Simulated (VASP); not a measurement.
VASP runs on Au2S (space group Pn-3m) share one base input (PBEsol GGA, plane waves, VASP's PBE PAW potentials (set 64)) and change the settings named in each case.

KPOINTS:
```
kpoints
0
gamma
 3 3 3
```

INCAR:
```
ALGO = Normal
EDIFF = 1E-6
ENCUT = 300
GGA = PS
ISIF = 2
ISMEAR = 0
LASPH = .True.
LCHARG = .False.
LMAXMIX = 6
LREAL = .False.
LWAVE = .False.
NELM = 100
PREC = Accurate
SIGMA = 0.01
SYSTEM = Au2S
```

**POSCAR**
```
Au2S
1
    5.3103700000     0.0000000000     0.0000000000
    0.0000000000     5.3103700000     0.0000000000
    0.0000000000     0.0000000000     5.3103700000
S Au
2 4
Direct
  0.0000000000   0.0000000000   0.0000000000
  0.5000000000   0.5000000000   0.5000000000
  0.2500000000   0.2500000000   0.7500000000
  0.2500000000   0.7500000000   0.2500000000
  0.7500000000   0.7500000000   0.7500000000
  0.7500000000   0.2500000000   0.2500000000
```

POTCAR, in this order: S Au (PBE.64 set). Program: vasp_std.

Question: The input is changed, and against the base run the pressure drops by 0.40 GPa; the band gap drops by 0.30 eV. Which change was made?
(A) GGA_COMPAT = .FALSE., LNONCOLLINEAR = .TRUE., LSORBIT = .TRUE., MAGMOM = 0.0 0.0 0.0 0.0 0.0 0.0 0.0 0.0 0.0 0.0 0.0 0.0 0.0 0.0 0.0 0.0 0.0 0.0, program vasp_ncl
(B) KPOINTS 6×6×6 Γ-centred mesh
(C) GGA removed, POTCAR S Au (LDA.64 set)

Answer: A, GGA_COMPAT = .FALSE., LNONCOLLINEAR = .TRUE., LSORBIT = .TRUE., MAGMOM = 0.0 0.0 0.0 0.0 0.0 0.0 0.0 0.0 0.0 0.0 0.0 0.0 0.0 0.0 0.0 0.0 0.0 0.0, program vasp_ncl

At this cut-off the stress carries a Pulay error, which pulls relaxed volumes low. Unless said otherwise, spin-orbit coupling is left out, though it shifts the bands of the heavy elements here.

The structure comes from a computed database's Au2S entry (Pn-3m); how it stands against other phases isn't given here. The cell was not relaxed at this level, and it may have been scaled.
